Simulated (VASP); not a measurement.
Level of theory: PBE GGA, VASP's PBE PAW potentials (set 64) (plane waves; VASP).

Gaps are without spin-orbit coupling. The cells were relaxed with PBE without a dispersion correction, which leaves the layers of WSe2 too far apart (c = 14.76 Å), and likewise the chains of HgS (cinnabar, a = 4.45 Å); their gaps are those of these stretched cells.

### Question
Order these relaxed crystals by band gap, smallest first: HgS, P3_221 (154); WSe2, P6_3/mmc (194); RuSi, P2_13 (198); KBr, Fm-3m (225).

### Answer
RuSi, P2_13 (198) (0.22 eV), WSe2, P6_3/mmc (194) (1.43 eV), HgS, P3_221 (154) (1.76 eV), KBr, Fm-3m (225) (4.31 eV)
